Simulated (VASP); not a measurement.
# BHF₂: convergence, self-consistent run

BHF₂, molecule in box, 4 atoms in the cell. RevPBE; PAW potentials F, B, H (PBE set). VASP 6.6.1. The cell is changed on purpose: last atom moved by 0.08 Å along z.

Wanted: energy within 2 meV/atom; forces within 0.01 eV/Å.

What the run is for: forces; Accuracy asked: standard.

POSCAR:
```
BHF2
1.0
   12.0000000000      0.0000000000      0.0000000000
    0.0000000000     11.0000000000      0.0000000000
    0.0000000000      0.0000000000     11.0000000000
F B H
2 1 1
Direct
    0.5948208300      0.5628045500      0.4548863600
    0.4073458300      0.5693318200      0.4478863600
    0.4984708300      0.5184500000      0.4900772700
    0.4938791700      0.4344863600      0.5655681800
```

The series start from Plane-wave cutoff (eV): 520; Projection operators (LREAL): False; Electronic algorithm: ALGO=Normal; Density mixing: defaults; Electronic threshold (eV): 1e-6. Each series keeps the choices made before it, and each single choice may use up half of a tolerance.

## Plane-wave cutoff (eV)

| Plane-wave cutoff (eV) | Energy less reference (meV/atom) | Forces, largest deviation (eV/Å) | SCF iterations |
|---|---|---|---|
| 400 | -3.9 | 0.032 | 26 |
| 460 | 4.0 | 0.011 | 25 |
| 520 | 4.9 | 0.008 | 24 |
| 600 | 2.8 | 0.004 | 24 |
| 720 (reference) | 0.0 | 0.000 | 25 |

Chosen: 720; the next looser run is off by more than half of the tolerance, so convergence isn't shown beyond this value.

## Projection operators (LREAL)

| Projection operators (LREAL) | Energy less reference (meV/atom) | Forces, largest deviation (eV/Å) | SCF iterations |
|---|---|---|---|
| False | 0.0 | 0.000 | 25 |
| Auto, ROPT -0.0001 | -0.1 | 0.000 | 25 |
| Auto, ROPT -0.00025 | -0.2 | 0.001 | 25 |
| Auto, ROPT -0.0005 | 0.0 | 0.007 | 25 |
| Auto, ROPT -0.001 | 0.8 | 0.018 | 25 |
| Auto, ROPT -0.002 | -0.8 | 0.130 | 25 |

Chosen: False.

## Electronic algorithm

| Electronic algorithm | Energy less reference (meV/atom) | Forces, largest deviation (eV/Å) | SCF iterations |
|---|---|---|---|
| ALGO=Normal | 0.0 | 0.000 | 25 |
| ALGO=Fast | 0.0 | 0.000 | 25 |
| ALGO=VeryFast | ran out of time | ran out of time | 68 |
| ALGO=All ISEARCH=1 | 0.0 | 0.000 | 21 |
| ALGO=All ISEARCH=0 | 0.0 | 0.000 | 21 |
| ALGO=Damped TIME=0.4 | 0.0 | 0.001 | 25 |
| ALGO=Damped TIME=0.1 | 0.0 | 0.002 | 47 |

Chosen: ALGO=Normal.

The chosen settings are those of the reference run.

## The input

INCAR:
```
GGA = RE ; ISMEAR = 0
SIGMA = 0.03 ; LWAVE = F
LCHARG = F ; ISIF = 0
PREC = Accurate ; LASPH = T
LREAL = F ; ALGO = Normal
EDIFF = 1E-6 ; NELM = 120
GGA_COMPAT = F ; ENCUT = 720
EFERMI = MIDGAP ; NELMDL = -8
```

KPOINTS:
```
k-points
0
Gamma
  1 1 1
```

Commands:
```
cat potpaw_PBE.64/F/POTCAR potpaw_PBE.64/B/POTCAR potpaw_PBE.64/H/POTCAR > POTCAR
mpirun -np 1 vasp_gam > vasp.out
```

The chosen input took VASP 6.6.1 215 s on 1 core (Intel Xeon Platinum 8259CL @ 2.50GHz (Skylake/Cascade Lake)), a shared host.

## An input that fails: mixing far too strong

VASP's message: ERROR FEXCP: supplied Exchange-correletion table is too small, maximal index : 5936.

Changes against the starting input:
```
- NELM = 120
+ NELM = 93
+ IMIX = 1
+ AMIX = 2.5
+ BMIX = 0.0001
```
